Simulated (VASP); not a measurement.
These are SCAN meta-GGA, VASP's PBE PAW potentials (set 64) (plane waves; VASP 6.6.1) values and carry that method's errors.

VASP input:

File KPOINTS:
```
Automatic mesh
0
Gamma
14 14 14
0 0 0
```

File POSCAR:
```
Ti
1.0
  0.0000000000   2.0300000000   2.0300000000
  2.0300000000   0.0000000000   2.0300000000
  2.0300000000   2.0300000000   0.0000000000
Ti
1
Cartesian
  0.0000000000   0.0000000000   0.0000000000
```

**INCAR**
```
! general
SYSTEM =Ti
PREC   =Accurate
ENCUT  =400
LREAL  =.FALSE.
LASPH  =.TRUE.   ! aspherical one-centre terms

! electronic loop
EDIFF  =1E-6
NELM   =100   ! most electronic steps
ALGO   =Normal   ! blocked Davidson
LMAXMIX=4   ! l cut-off of mixed one-centre charges
LMIXTAU=.TRUE.

! smearing
ISMEAR =1   ! Methfessel-Paxton
SIGMA  =0.1   ! width (eV)

! functional
METAGGA=SCAN

! ions
IBRION =2   ! conjugate gradients
NSW    =60
ISIF   =3   ! ions, shape and volume
EDIFFG =-0.01

! output
LWAVE  =.FALSE.
LCHARG =.FALSE.
```

POTCAR, in this order: Ti_sv (PBE.64 set). Program: vasp_std.

The run wrote:

File OSZICAR:
```
       N       E                     dE             d eps       ncg     rms          rms(c)
DAV:   1     0.590346634381E+02    0.59035E+02   -0.61903E+03  2082   0.126E+03
DAV:   2    -0.163503732859E+02   -0.75385E+02   -0.74183E+02  2144   0.298E+02
DAV:   3    -0.200414820127E+02   -0.36911E+01   -0.36539E+01  2638   0.714E+01
DAV:   4    -0.201732487434E+02   -0.13177E+00   -0.13153E+00  2510   0.112E+01
DAV:   5    -0.201781996058E+02   -0.49509E-02   -0.49500E-02  2614   0.165E+00    0.108E+01
DAV:   6    -0.161805012087E+02    0.39977E+01   -0.12813E+01  2364   0.536E+01    0.123E+00
DAV:   7    -0.161711629779E+02    0.93382E-02   -0.30112E+00  2308   0.189E+01    0.252E+00
DAV:   8    -0.161063380682E+02    0.64825E-01   -0.53674E-02  2256   0.267E+00    0.244E+00
DAV:   9    -0.163814479178E+02   -0.27511E+00   -0.88507E-02  2084   0.454E+00    0.152E+00
DAV:  10    -0.158198177627E+02    0.56163E+00   -0.55558E-01  2856   0.105E+01    0.153E+00
DAV:  11    -0.160004342530E+02   -0.18062E+00   -0.15822E-01  2174   0.410E+00    0.151E+00
DAV:  12    -0.159637285504E+02    0.36706E-01   -0.89332E-02  2080   0.374E+00    0.125E+00
DAV:  13    -0.159626391271E+02    0.10894E-02   -0.59652E-03  2656   0.727E-01    0.101E+00
DAV:  14    -0.159616994972E+02    0.93963E-03   -0.56258E-04  3004   0.212E-01    0.922E-01
DAV:  15    -0.159555321875E+02    0.61673E-02   -0.13344E-02  2900   0.111E+00    0.269E-01
DAV:  16    -0.159555531325E+02   -0.20945E-04   -0.21623E-03  2102   0.525E-01    0.231E-01
DAV:  17    -0.159552325102E+02    0.32062E-03   -0.52854E-04  2090   0.319E-01    0.746E-02
DAV:  18    -0.159551087341E+02    0.12378E-03   -0.38436E-05  2550   0.764E-02    0.449E-02
DAV:  19    -0.159547545658E+02    0.35417E-03   -0.13064E-04  2084   0.143E-01    0.260E-02
DAV:  20    -0.159545705307E+02    0.18404E-03   -0.45891E-05  2226   0.759E-02    0.350E-02
DAV:  21    -0.159546312869E+02   -0.60756E-04   -0.24062E-05  2618   0.517E-02    0.201E-02
DAV:  22    -0.159547407151E+02   -0.10943E-03   -0.21937E-05  2080   0.602E-02    0.307E-03
DAV:  23    -0.159547492443E+02   -0.85291E-05   -0.32751E-06  2092   0.199E-02    0.511E-04
DAV:  24    -0.159547576427E+02   -0.83984E-05   -0.22086E-07  1042   0.539E-03    0.117E-03
DAV:  25    -0.159547576200E+02    0.22688E-07   -0.43346E-08  1040   0.249E-03
   1 F= -.15954758E+02 E0= -.15954466E+02  d E =-.159548E+02
       N       E                     dE             d eps       ncg     rms          rms(c)
DAV:   1    -0.164590957653E+02   -0.50434E+00   -0.11558E+01  2296   0.569E+01    0.611E+00
DAV:   2    -0.159462917105E+02    0.51280E+00   -0.21120E+00  2126   0.205E+01    0.131E+00
DAV:   3    -0.159342348350E+02    0.12057E-01   -0.25203E-01  2664   0.450E+00    0.446E-01
DAV:   4    -0.159433578341E+02   -0.91230E-02   -0.62667E-02  2080   0.262E+00    0.177E-01
DAV:   5    -0.159579994558E+02   -0.14642E-01   -0.11804E-01  2260   0.313E+00    0.345E-01
DAV:   6    -0.159528972919E+02    0.51022E-02   -0.89023E-03  2096   0.135E+00    0.274E-01
DAV:   7    -0.159559459873E+02   -0.30487E-02   -0.75409E-03  2552   0.101E+00    0.107E-01
DAV:   8    -0.159552658504E+02    0.68014E-03   -0.11927E-03  2248   0.428E-01    0.640E-02
DAV:   9    -0.159547118223E+02    0.55403E-03   -0.14752E-04  2100   0.166E-01    0.228E-02
DAV:  10    -0.159546562711E+02    0.55551E-04   -0.15627E-04  2084   0.151E-01    0.122E-02
DAV:  11    -0.159545352111E+02    0.12106E-03   -0.47901E-05  2088   0.801E-02    0.576E-03
DAV:  12    -0.159545313484E+02    0.38627E-05   -0.24851E-06  2060   0.219E-02    0.439E-03
DAV:  13    -0.159544816690E+02    0.49679E-04   -0.18903E-06  2086   0.195E-02    0.629E-04
DAV:  14    -0.159544817196E+02   -0.50667E-07   -0.43572E-07  1050   0.732E-03
   2 F= -.15954482E+02 E0= -.15954304E+02  d E =0.275900E-03
       N       E                     dE             d eps       ncg     rms          rms(c)
DAV:   1    -0.161095709611E+02   -0.15509E+00   -0.35999E+00  2082   0.306E+01    0.338E+00
DAV:   2    -0.159555881917E+02    0.15398E+00   -0.56741E-01  2120   0.113E+01    0.810E-01
DAV:   3    -0.159493064362E+02    0.62818E-02   -0.80767E-02  2562   0.265E+00    0.288E-01
DAV:   4    -0.159512113191E+02   -0.19049E-02   -0.18993E-02  2080   0.158E+00    0.108E-01
DAV:   5    -0.159551317467E+02   -0.39204E-02   -0.23079E-02  2318   0.135E+00    0.161E-01
DAV:   6    -0.159553177972E+02   -0.18605E-03   -0.95034E-04  2188   0.359E-01    0.152E-01
DAV:   7    -0.159581372104E+02   -0.28194E-02   -0.12283E-03  2464   0.392E-01    0.567E-02
DAV:   8    -0.159583604556E+02   -0.22325E-03   -0.71378E-04  2338   0.300E-01    0.214E-02
DAV:   9    -0.159585592626E+02   -0.19881E-03   -0.56301E-05  2722   0.696E-02    0.184E-02
DAV:  10    -0.159588315346E+02   -0.27227E-03   -0.49439E-05  2396   0.815E-02    0.427E-03
DAV:  11    -0.159588773798E+02   -0.45845E-04   -0.11033E-05  2096   0.485E-02    0.179E-03
DAV:  12    -0.159588653513E+02    0.12029E-04   -0.12973E-06  1586   0.153E-02    0.706E-04
DAV:  13    -0.159588642988E+02    0.10524E-05   -0.13788E-07  1040   0.477E-03    0.505E-04
DAV:  14    -0.159588679260E+02   -0.36272E-05   -0.22105E-08  1040   0.210E-03    0.805E-05
DAV:  15    -0.159588677766E+02    0.14939E-06   -0.57898E-09  1040   0.883E-04
   3 F= -.15958868E+02 E0= -.15958579E+02  d E =-.411016E-02
       N       E                     dE             d eps       ncg     rms          rms(c)
DAV:   1    -0.159819108870E+02   -0.23043E-01   -0.51675E-01  2082   0.118E+01    0.129E+00
DAV:   2    -0.159583561584E+02    0.23555E-01   -0.88893E-02  2122   0.435E+00    0.298E-01
DAV:   3    -0.159587760699E+02   -0.41991E-03   -0.13048E-02  2688   0.102E+00    0.981E-02
DAV:   4    -0.159589253885E+02   -0.14932E-03   -0.27071E-03  2080   0.592E-01    0.506E-02
DAV:   5    -0.159594865539E+02   -0.56117E-03   -0.40547E-03  2390   0.572E-01    0.655E-02
DAV:   6    -0.159591569502E+02    0.32960E-03   -0.30308E-04  2114   0.237E-01    0.552E-02
DAV:   7    -0.159587833622E+02    0.37359E-03   -0.18382E-04  2558   0.144E-01    0.172E-02
DAV:   8    -0.159587311028E+02    0.52259E-04   -0.56854E-05  2332   0.906E-02    0.120E-02
DAV:   9    -0.159586193723E+02    0.11173E-03   -0.78798E-06  2094   0.373E-02    0.413E-03
DAV:  10    -0.159585763508E+02    0.43022E-04   -0.34601E-06  2088   0.230E-02    0.122E-03
DAV:  11    -0.159585891126E+02   -0.12762E-04   -0.35613E-07  1064   0.749E-03    0.117E-03
DAV:  12    -0.159585741050E+02    0.15008E-04   -0.73656E-08  1040   0.341E-03    0.132E-04
DAV:  13    -0.159585718905E+02    0.22145E-05   -0.55601E-08  1040   0.302E-03    0.134E-04
DAV:  14    -0.159585722148E+02   -0.32427E-06   -0.90482E-09  1040   0.120E-03
   4 F= -.15958572E+02 E0= -.15958314E+02  d E =-.381459E-02
```

OUTCAR:
```
------------------------ aborting loop because EDIFF is reached ----------------------------------------
  FORCE on cell =-STRESS in cart. coord.  units (eV):
  Direction    XX          YY          ZZ          XY          YZ          ZX
  --------------------------------------------------------------------------------------
  Total        0.0045084      0.0045084      0.0045084     -0.0000000      0.0000000     -0.0000000
  in kB        0.4172042      0.4172042      0.4172042     -0.0000000      0.0000000     -0.0000000
  external PRESSURE =       0.4172042 kB  Pullay stress =       0.0000000 kB
  volume of cell :       17.31
      direct lattice vectors                 reciprocal lattice vectors
     0.000000000  2.053294521  2.053294521    -0.243511096  0.243511096  0.243511096
     2.053294521 -0.000000000  2.053294521     0.243511096 -0.243511096  0.243511096
     2.053294521  2.053294521  0.000000000     0.243511096  0.243511096 -0.243511096
 POSITION                                       TOTAL-FORCE (eV/Angst)
 -----------------------------------------------------------------------------------
      4.10659      2.05329      2.05329        -0.000000      0.000000     -0.000000
 -----------------------------------------------------------------------------------
    total drift:                                0.000000      0.000000      0.000000
  FREE ENERGIE OF THE ION-ELECTRON SYSTEM (eV)
  ---------------------------------------------------
  free  energy   TOTEN  =       -15.9585722148 eV

  energy  without entropy=      -15.9577969021  energy(sigma->0) =      -15.95831378

 reached required accuracy - stopping structural energy minimisation
```
(Selected blocks of OUTCAR.)

CONTCAR:
```
Ti
   1.00000000000000
     0.0000000000000000    2.0532945205380555    2.0532945205380555
     2.0532945205380555   -0.0000000000000000    2.0532945205380555
     2.0532945205380555    2.0532945205380555    0.0000000000000000
  Ti
     1
Direct
     0.0000000000000000    1.0000000000000000    1.0000000000000000
```

### OUTCAR
```
 val. band max:        8.2459956445   @ k =   0.3571   0.0000   0.0000

 cond. band min:       8.2578538327   @ k =   0.4286   0.0714   0.0000


 Fermi energy:         8.2553294585

 k-point     1 :       0.0000    0.0000    0.0000
  band No.  band energies     occupation
      1     -50.9054      2.00000
      2     -25.6490      2.00000
      3     -25.6476      2.00000
      4     -25.6475      2.00000
      5       1.8778      2.00000
      6       9.2016     -0.00000
      7       9.2016     -0.00000
      8       9.2017     -0.00000
      9      11.0540      0.00000
     10      11.0554      0.00000

 k-point     2 :       0.0714    0.0000    0.0000
  band No.  band energies     occupation
      1     -50.8996      2.00000
      2     -25.6839      2.00000
      3     -25.6530      2.00000
      4     -25.6521      2.00000
      5       2.0459      2.00000
      6       9.0936     -0.00000
      7       9.2637     -0.00000
      8       9.2638     -0.00000
      9      11.0133      0.00000
     10      11.0147      0.00000

 k-point     3 :       0.1429    0.0000    0.0000
  band No.  band energies     occupation
      1     -50.8817      2.00000
      2     -25.7836      2.00000
      3     -25.6657      2.00000
      4     -25.6648      2.00000
      5       2.5371      2.00000
      6       8.8145     -0.00000
      7       9.4113     -0.00000
      8       9.4113     -0.00000
      9      10.9427      0.00000
     10      10.9441      0.00000

 k-point     4 :       0.2143    0.0000    0.0000
  band No.  band energies     occupation
      1     -50.8560      2.00000
      2     -25.9258      2.00000
      3     -25.6839      2.00000
      4     -25.6829      2.00000
      5       3.2857      2.00000
      6       8.4789     -0.00694
      7       9.5151     -0.00000
      8       9.5153     -0.00000
      9      10.9864      0.00000
     10      10.9875      0.00000

 k-point     5 :       0.2857    0.0000    0.0000
...
```

Energy and stress use the plane-wave basis of the starting cell.

The structure comes from a measured Ti entry (Fm-3m) of the Crystallography Open Database, whose conditions weren't checked. This is fcc titanium, not the hcp phase that is stable at ambient conditions. This run relaxes it without spin polarisation. Symmetry was kept, so distortions that lower it aren't found.
